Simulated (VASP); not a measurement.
# BaPbSO with PBEsol: from relaxation to properties

Wanted: the relaxed cell of BaPbSO and its properties. The steps: rough relaxation of the start cell, full relaxation (PBEsol), density, ELF and potential (PBEsol), bands along the symmetry lines (PBEsol), total and projected DOS (PBEsol), electric field gradients (PBEsol), band structure (PBEsol + SOC), bands along the symmetry lines (TB-mBJ) and elastic tensor by finite strains (PBEsol). The cell is invented: it takes the structure of COD entry 5910030, BaO (space group 225 there), with some of its atoms replaced by other elements, volume scaled by an estimate. It may not be a known or stable phase. The atoms of the start are displaced at random from the sites of a R3m cell.

Method: PBEsol; plane waves and PAW (Pb_d, Ba_sv, S, O), in the first sound run; inputs show where later runs differ, in VASP 6.6.1.

### Step 1. Set-up

Before any relaxation, the start is as follows. Symmetry: P1, No. 1, triclinic system. The conventional cell has a = 4.100 Å, b = 4.100 Å, c = 7.101 Å, α = 73.22°, β = 73.22°, γ = 60.00°. Pb has 3 S at 2.88 to 2.91 Å and 3 O at 2.88 to 2.91 Å nearest. Ba has 3 O at 2.88 to 2.91 Å and 3 S at 2.90 to 2.92 Å nearest. Nearest to S lie 3 Pb at 2.88 to 2.91 Å and 3 Ba at 2.90 to 2.92 Å. Nearest to O lie 3 Pb at 2.88 to 2.91 Å and 3 Ba at 2.88 to 2.91 Å. It derives from BaO. it takes the structure of COD entry 5910030, BaO (space group 225 there), with some of its atoms replaced by other elements, volume scaled by an estimate. Farther neighbours and most contacts between anions are not listed.

### Step 2. Rough relaxation of the start cell

The start is only an estimate, so a cheap relaxation brings it near a minimum before any careful run. PBEsol restores the gradient expansion of exchange and is tuned for the cells of solids.

INCAR

```
SYSTEM = BaPbSO
PREC = Normal
ENCUT = 520
EDIFF = 1E-05
NELM = 60
ISMEAR = -1
SIGMA = 0.05
LREAL = .FALSE.
ALGO = Fast
GGA = PS
NBANDS = 24
LORBIT = 11
LWAVE = .FALSE.
LCHARG = .FALSE.
KPAR = 2
IBRION = 2
NSW = 40
ISIF = 3
EDIFFG = -0.04
```

POSCAR

```
BaPbSO
1.0
    2.0497770000      1.1834400000      6.6945450000
   -2.0497770000      1.1834400000      6.6945450000
    0.0000000000     -2.3668790000      6.6945450000
Pb Ba S O
1 1 1 1
Direct
    0.5005380000      0.4981560000      0.5017380000
    0.0016460000     -0.0032280000     -0.0002290000
    0.7553590000      0.7509030000      0.7466030000
    0.2516750000      0.2520010000      0.2458140000
```

KPOINTS

```
Automatic mesh
0
Gamma
5 5 5
0 0 0
```

Potentials, in the order of the species: Pb_d, Ba_sv, S and O (PBE family, release 64).

Started as:

```sh
$ mpirun -np 2 vasp_std
```

The log of the run:

```text
[banner, memory and clock lines left out]
running    2 mpi-ranks, on    1 nodes
 distrk:  each k-point on    1 cores,    2 groups
 distr:  one band on    1 cores,    1 groups

 POSCAR found type information on POSCAR PbBaS O
 POSCAR found :  4 types and       4 ions
|                                                                             |
|               ----> ADVICE to this user running VASP <----                  |
|                                                                             |
|     You enforced a specific xc type in the INCAR file but a different       |
|     [... a line on the potential file left out ...]
|     I HOPE YOU KNOW WHAT YOU ARE DOING!                                     |
|                                                                             |

 LDA part: xc-table for (Slater+PW92), standard interpolation
 POSCAR, INCAR and KPOINTS ok, starting setup
 FFT: planning ... GRIDC
 FFT: planning ... GRID_SOFT
 FFT: planning ... GRID
 WAVECAR not read
 entering main loop
       N       E                     dE             d eps       ncg     rms          rms(c)
DAV:   1     0.341838079091E+03    0.34184E+03   -0.17132E+04  3024   0.151E+03
DAV:   2     0.129381184421E+02   -0.32890E+03   -0.31395E+03  3336   0.379E+02
DAV:   3    -0.231254480004E+02   -0.36064E+02   -0.34894E+02  3960   0.127E+02
DAV:   4    -0.245056284686E+02   -0.13802E+01   -0.13768E+01  4160   0.267E+01
DAV:   5    -0.245582717535E+02   -0.52643E-01   -0.52633E-01  4368   0.419E+00    0.110E+01
RMM:   6    -0.216651655822E+02    0.28931E+01   -0.11406E+01  3131   0.140E+01    0.889E+00
RMM:   7    -0.211353745711E+02    0.52979E+00   -0.17844E+00  3455   0.937E+00    0.374E+00
RMM:   8    -0.210396533361E+02    0.95721E-01   -0.95307E-01  3762   0.512E+00    0.152E+00
RMM:   9    -0.210451609568E+02   -0.55076E-02   -0.16118E-01  3836   0.279E+00    0.496E-01
RMM:  10    -0.210485715901E+02   -0.34106E-02   -0.37179E-02  4186   0.112E+00    0.131E-01
RMM:  11    -0.210498916597E+02   -0.13201E-02   -0.12601E-02  4556   0.479E-01    0.707E-02
RMM:  12    -0.210503326330E+02   -0.44097E-03   -0.36306E-03  4206   0.269E-01    0.367E-02
RMM:  13    -0.210505535785E+02   -0.22095E-03   -0.26804E-03  4258   0.165E-01    0.230E-02
RMM:  14    -0.210506460907E+02   -0.92512E-04   -0.10430E-03  3572   0.103E-01    0.112E-02
RMM:  15    -0.210507106192E+02   -0.64528E-04   -0.68257E-04  3296   0.762E-02    0.495E-03
RMM:  16    -0.210507416805E+02   -0.31061E-04   -0.33493E-04  3131   0.561E-02    0.740E-03
RMM:  17    -0.210507606065E+02   -0.18926E-04   -0.20753E-04  2826   0.437E-02    0.265E-03
RMM:  18    -0.210507705390E+02   -0.99325E-05   -0.11058E-04  2699   0.336E-02    0.900E-04
RMM:  19    -0.210507772127E+02   -0.66737E-05   -0.72803E-05  2392   0.272E-02
   1 F= -.21050777E+02 E0= -.21050777E+02  d E =-.210508E+02
 curvature:   0.00 expect dE= 0.000E+00 dE for cont linesearch  0.000E+00
 trial: gam= 0.00000 g(F)=  0.574E+00 g(S)=  0.297E-02 ort = 0.000E+00 (trialstep = 0.100E+01)
 search vector abs. value=  0.577E+00
 bond charge predicted
       N       E                     dE             d eps       ncg     rms          rms(c)
DAV:   1    -0.213235763729E+02   -0.27281E+00   -0.84222E+01  3528   0.566E+01    0.187E+00
RMM:   2    -0.214569117599E+02   -0.13334E+00   -0.17752E+00  3360   0.102E+01    0.806E-01
RMM:   3    -0.214806893648E+02   -0.23778E-01   -0.30166E-01  4074   0.481E+00    0.744E-01
RMM:   4    -0.214819867339E+02   -0.12974E-02   -0.53857E-02  4076   0.164E+00    0.606E-01
RMM:   5    -0.214803034735E+02    0.16833E-02   -0.16468E-02  3758   0.936E-01    0.144E-01
RMM:   6    -0.214805925827E+02   -0.28911E-03   -0.47028E-03  4583   0.448E-01    0.988E-02
RMM:   7    -0.214803460686E+02    0.24651E-03   -0.22117E-03  3971   0.255E-01    0.343E-02
RMM:   8    -0.214804188537E+02   -0.72785E-04   -0.74515E-04  4196   0.140E-01    0.215E-02
RMM:   9    -0.214804440215E+02   -0.25168E-04   -0.31220E-04  3547   0.904E-02    0.806E-03
RMM:  10    -0.214804606753E+02   -0.16654E-04   -0.17330E-04  3006   0.544E-02    0.614E-03
WARNING in EDDRMM: call to ZHEGV failed, returncode =   6  3     12
RMM:  11    -0.214804692504E+02   -0.85751E-05   -0.88521E-05  2658   0.428E-02
   2 F= -.21480469E+02 E0= -.21480469E+02  d E =-.429692E+00
[... from here on, the cycles between the ionic steps are left out ...]
   3 F= -.21640623E+02 E0= -.21640623E+02  d E =-.589846E+00
   4 F= -.21680293E+02 E0= -.21680293E+02  d E =-.396703E-01
   5 F= -.21707759E+02 E0= -.21707759E+02  d E =-.671364E-01
   6 F= -.21707744E+02 E0= -.21707744E+02  d E =-.671213E-01
   7 F= -.21721398E+02 E0= -.21721398E+02  d E =-.136543E-01
   8 F= -.21726301E+02 E0= -.21726301E+02  d E =-.185566E-01
   9 F= -.21726517E+02 E0= -.21726517E+02  d E =-.187727E-01
  10 F= -.21731090E+02 E0= -.21731090E+02  d E =-.457307E-02
  11 F= -.21731175E+02 E0= -.21731175E+02  d E =-.465810E-02
  12 F= -.21734316E+02 E0= -.21734316E+02  d E =-.314141E-02
 trial-energy change:   -0.003141  1 .order   -0.003066   -0.004941   -0.001192
 step:   1.8106(harm=  1.8706)  dis= 0.02267  next Energy=   -21.734482 (dE=-0.331E-02)
 bond charge predicted
       N       E                     dE             d eps       ncg     rms          rms(c)
DAV:   1    -0.217346112212E+02   -0.29915E-03   -0.18074E-01  3720   0.312E+00    0.163E-01
RMM:   2    -0.217345432963E+02    0.67925E-04   -0.45018E-03  3144   0.553E-01    0.649E-02
RMM:   3    -0.217344804065E+02    0.62890E-04   -0.86695E-04  3621   0.284E-01    0.258E-02
RMM:   4    -0.217344894843E+02   -0.90778E-05   -0.27153E-04  3576   0.134E-01    0.180E-02
RMM:   5    -0.217344928691E+02   -0.33849E-05   -0.67437E-05  2731   0.756E-02
  13 F= -.21734493E+02 E0= -.21734493E+02  d E =-.331797E-02
 curvature:  -1.54 expect dE=-0.152E-03 dE for cont linesearch -0.235E-05
 trial: gam= 0.07212 g(F)=  0.364E-04 g(S)=  0.624E-04 ort = 0.943E-04 (trialstep = 0.150E+01)
 search vector abs. value=  0.143E-03
 reached required accuracy - stopping structural energy minimisation
```

Run time: 4.7 min. Hardware: 2 MPI ranks of Intel Xeon 6975P-C (Granite Rapids), shared host; peak memory 0.74 GiB.

The logs omit lines about the potential files and the build; timing stands in the text.

Parts of OUTCAR (step 2):

```text
ion  position               nearest neighbor table
   1  0.501  0.498  0.502-   3 2.88   4 2.88   3 2.88   4 2.90   3 2.91   4 2.91   2 4.08   2 4.09
                             2 4.09   2 4.11   2 4.11   2 4.12
   2  0.002  0.997  1.000-   4 2.88   4 2.90   3 2.90   4 2.91   3 2.92   3 2.92   1 4.08   1 4.09
                             1 4.09   1 4.11   1 4.11   1 4.12
   3  0.755  0.751  0.747-   1 2.88   1 2.88   2 2.90   1 2.91   2 2.92   2 2.92
   4  0.252  0.252  0.246-   1 2.88   2 2.88   2 2.90   1 2.90   2 2.91   1 2.91

  LATTYP: Found a trigonal (rhomboedric) cell.
 ALAT       =     7.1006372066
 COS(alpha) =     0.8333333221

 Subroutine GETGRP returns: Found  1 space group operations
 (whereof  1 operations were pure point group operations)

The static configuration has the point symmetry C_1 .

 Found     63 irreducible k-points:

   k-points           NKPTS =     63   k-points in BZ     NKDIM =     63   number of bands    NBANDS=     24

   dimension x,y,z NGX =    40 NGY =   40 NGZ =   40
   dimension x,y,z NGXF=    80 NGYF=   80 NGZF=   80

   ENCUT  =  520.0 eV  38.22 Ry    6.18 a.u.  13.20 13.20 13.20*2*pi/ulx,y,z

   NELECT =      36.0000    total number of electrons

 k-points in reciprocal lattice and weights: Automatic mesh
   0.00000000  0.00000000  0.00000000       0.008
   0.20000000 -0.00000000  0.00000000       0.016
  -0.00000000  0.20000000  0.00000000       0.016
   0.00000000  0.00000000  0.20000000       0.016
   0.40000000 -0.00000000  0.00000000       0.016
  -0.00000000  0.40000000  0.00000000       0.016
   0.00000000  0.00000000  0.40000000       0.016
   0.20000000  0.20000000  0.00000000       0.016
  -0.20000000  0.00000000 -0.20000000       0.016
[...]
0.40000000 -0.40000000  0.40000000       0.016
   0.40000000  0.40000000 -0.40000000       0.016

 average (electrostatic) potential at core
       1 -92.5834       2 -34.3074       3 -86.6579       4 -69.6448

 E-fermi :   4.5458

 k-point     1 :       0.0000    0.0000    0.0000
  band No.  band energies     occupation
    ...
     14       1.9339      2.00000
     15       2.2657      2.00000
     16       2.3794      2.00000
     17       2.6759      2.00000
     18       2.7022      2.00000
     19       6.0448      0.00000
     20       8.2400      0.00000
     21       8.2445      0.00000
     22       8.2754      0.00000
     23       8.7488      0.00000
    ...

 k-point     2 :       0.2000   -0.0000    0.0000
  band No.  band energies     occupation
    ...
     14       1.5566      2.00000
     15       1.8233      2.00000
     16       2.4118      2.00000
     17       2.6457      2.00000
     18       3.2627      2.00000
     19       6.4095      0.00000
     20       6.9275      0.00000
     21       8.1262      0.00000
     22       8.2335      0.00000
     23       8.8753      0.00000
    ...

 k-point     3 :      -0.0000    0.2000    0.0000
  band No.  band energies     occupation
    ...
     14       1.5558      2.00000
     15       1.8237      2.00000
     16       2.4122      2.00000
     17       2.6477      2.00000
     18       3.2627      2.00000
     19       6.4102      0.00000
     20       6.9282      0.00000
     21       8.1249      0.00000
     22       8.2324      0.00000
     23       8.8769      0.00000
    ...

  Total        0.0501779      0.0357087     -0.0108779     -0.0094532      0.0193880     -0.0128454
  in kB        0.8474560      0.6030860     -0.1837167     -0.1596551      0.3274445     -0.2169458
  external PRESSURE =       0.4222751 kB  Pullay stress =       0.0000000 kB

  energy-cutoff  :      520.00
  volume of cell :       94.86
      direct lattice vectors                 reciprocal lattice vectors
     2.027386793  1.166368943  6.685434840     0.246780312  0.142777953  0.049832074
    -2.024614837  1.166330815  6.684625512    -0.246802926  0.142782614  0.049933593
     0.001353005 -2.335701746  6.685509757    -0.000007264 -0.285540082  0.049818721

 POSITION                                       TOTAL-FORCE (eV/Angst)
 -----------------------------------------------------------------------------------
      0.00957     -0.00661     10.14844        -0.004223      0.005073     -0.017393
      0.00916      0.00608     19.68539         0.000624      0.000291     -0.001978
      0.00839      0.00432     15.20337         0.004045     -0.005701      0.000527
      0.00626      0.01111      5.10826        -0.000447      0.000337      0.018844
 -----------------------------------------------------------------------------------
    total drift:                               -0.001289      0.001476      0.010265

  FREE ENERGIE OF THE ION-ELECTRON SYSTEM (eV)
  ---------------------------------------------------
  free  energy   TOTEN  =       -21.7344928691 eV

  energy  without entropy=      -21.7344928687  energy(sigma->0) =      -21.73449287

 reached required accuracy - stopping structural energy minimisation

 total charge
# of ion       s       p       d       tot
------------------------------------------
    1        1.477   0.520   9.845  11.841
    2        2.014   5.596   0.367   7.977
    3        1.333   2.366   0.000   3.699
    4        1.567   3.315   0.000   4.882
--------------------------------------------------
tot          6.390  11.797  10.211  28.398

[... 3 further parts left out ...]
```

CONTCAR:

```
BaPbSO
   1.00000000000000
     2.0273867929966669    1.1663689429032185    6.6854348395812764
    -2.0246148368334906    1.1663308146654141    6.6846255124388012
     0.0013530054718158   -2.3357017462504905    6.6855097565250272
  Pb              Ba              S               O
     1     1     1     1
Direct
     0.5071354099542134    0.5034421678738384    0.5074701323483478
     0.9840923173232372    0.9815705671815556    0.9789635210508146
     0.7603033243935655    0.7577036035848277    0.7561791256176194
     0.2576869483289811    0.2551156613597807    0.2513132209832271
```

The gap is read on the k-mesh alone, so it is an upper bound where the band edges lie off the mesh. Harder data sets than Ba_sv exist (the GW ones), and pressures, volumes and forces can shift noticeably with them. This relaxation is a rough one on cheap settings, only to bring the start near its minimum. The PAW data sets were made with PBE, which is usual practice but a small mismatch for other functionals.

Step by step:

```csv
step,energy less that of the first step (eV),largest force (eV/Å),pressure (GPa),volume (Å³)
1,0.0000,2.8379,0.42,97.44
2,-0.4297,1.5547,-1.78,98.35
3,-0.5898,0.4125,-3.29,99.45
4,-0.6295,0.5081,2.48,90.93
5,-0.6570,0.4680,-0.03,94.10
6,-0.6570,0.4857,0.06,93.99
7,-0.6706,0.2212,0.25,93.97
8,-0.6755,0.1763,0.41,93.95
9,-0.6757,0.1775,0.45,93.95
10,-0.6803,0.1344,-0.31,95.19
11,-0.6804,0.1327,-0.36,95.33
12,-0.6835,0.0479,-0.01,94.97
13,-0.6837,0.0189,0.04,94.86
```

| cell as run | before | after | change |
| --- | --- | --- | --- |
| a (Å) | 7.101 | 7.083 | -0.3 % |
| b (Å) | 7.101 | 7.081 | -0.3 % |
| c (Å) | 7.101 | 7.082 | -0.3 % |
| α (°) | 33.56 | 33.20 | -1.1 % |
| β (°) | 33.56 | 33.19 | -1.1 % |
| γ (°) | 33.56 | 33.25 | -0.9 % |
| volume (Å³/atom) | 24.36 | 23.72 | -2.6 % |

The atoms that moved most (Å, as changes of fractional coordinates times the final cell):

```
atom      dx      dy      dz  length
 Ba2  -0.005   0.010  -0.358   0.358
  S3  -0.004  -0.009   0.143   0.143
 Pb1   0.003   0.000   0.118   0.118
  O4   0.006  -0.002   0.098   0.098
```

Final coordinates:

```xyz
4
Lattice="2.0274 1.1664 6.6854 -2.0246 1.1663 6.6846 0.0014 -2.3357 6.6855" Properties=species:S:1:pos:R:3 pbc="T T T"
Pb    0.0096   -0.0066   10.1484
Ba    0.0050    0.0091   -0.3702
S     0.0084    0.0043   15.2034
O     0.0063    0.0111    5.1083
```

Numbers from this step:

```yaml
electrons: 36
bands: 24
irreducible_k_points: 63
symmetry_operations: 1
free_energy_toten: -21.73 eV
fermi_energy: 4.546 eV
pressure: 0.04223 GPa
metallic: no
valence_top_at_k: 0.2, 0.2, 0
conduction_bottom_at_k: 0.4, 0.4, 0.4
least_direct_gap_at_k: 0.4, 0.4, 0.4
scf_cycles_over_all_ionic_steps: 113
gap_on_the_k_mesh: 1.986 eV
least_direct_gap_on_the_k_mesh: 2.015 eV
```

It ends with a largest force of 0.019 eV/Å and a pressure of 0.04 GPa.

(Continued in part 2 of 6.)

[Lines on the potential files, build, host, timing and source positions are cut from VASP's logs without a mark.]

[Logs are printed without paths, hosts, clocks, repeated set-up lines and the standing remarks that a program may print on its own settings, such as how far it seeks lower states.]

[Hosts, paths, dates, database ids (printed as entryN), source tags and the programs' standing remarks are cut or masked in the printed files.]

[A measured line is paired with the nearest computed mode of its activity, which favours agreement.]

[In band tables of VASP the shares of atoms and orbitals are scaled to a sum of 1 inside the atoms' spheres.]
